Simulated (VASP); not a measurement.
Given:

```
CdS
1.0
    0.00000     2.91323     2.91323
    2.91323     0.00000     2.91323
    2.91323     2.91323     0.00000
Cd S
1 1
Direct
  0.00000   0.00000   0.00000
  0.25000   0.25000   0.25000
```

These are PBEsol GGA, VASP's PBE PAW potentials (set 64) (plane waves; VASP) values and carry that method's errors. Run with 480 eV cut-off, 10×10×10 Γ-centred mesh, Gaussian smearing of 0.050 eV, potentials Cd S.

Each row applies one change to this cell, which was relaxed at other settings and keeps the small stress of the first row; at a fixed cut-off the stress holds a Pulay part, so it need not integrate to ΔE exactly. Stress is in GPa, positive when the cell is compressed; gaps are those on the k-mesh, and 0.00 means metallic.

```tsv
change	ΔE (meV/atom)	σxx	σyy	σzz	largest shear component, with its sign (GPa)	gap (eV)
none	0.0	0.30	0.30	0.30	0.00	1.02
atom 2 (S) moved by 0.020 Å along z	0.5	0.31	0.31	0.30	-0.43	1.01
atom 2 (S) moved by -0.020 Å along z	0.5	0.31	0.31	0.30	0.43	1.01
atom 2 (S) moved by 0.040 Å along z	2.0	0.36	0.36	0.31	-0.87	1.01
atom 2 (S) moved by -0.040 Å along z	2.0	0.36	0.36	0.31	0.87	1.01
atom 2 (S) moved by 0.070 Å along z	6.2	0.47	0.47	0.32	-1.52	1.01
atom 2 (S) moved by -0.070 Å along z	6.2	0.47	0.47	0.32	1.52	1.01
atom 2 (S) moved by 0.100 Å along z	12.7	0.65	0.65	0.34	-2.18	1.01
atom 2 (S) moved by -0.100 Å along z	12.7	0.65	0.65	0.34	2.18	1.01
atom 2 (S) moved by 0.140 Å along z	24.8	0.99	0.99	0.37	-3.06	1.02
atom 2 (S) moved by -0.140 Å along z	24.8	0.99	0.99	0.37	3.06	1.02
atom 2 (S) moved by 0.180 Å along z	40.8	1.44	1.44	0.42	-3.96	1.03
atom 2 (S) moved by -0.180 Å along z	40.8	1.44	1.44	0.42	3.96	1.03
```

Failed runs are left out, and for metals the shear rows, which the mesh's noise covers.

The compound is CdS in the zinc blende structure, a metastable form; wurtzite is the usual one.
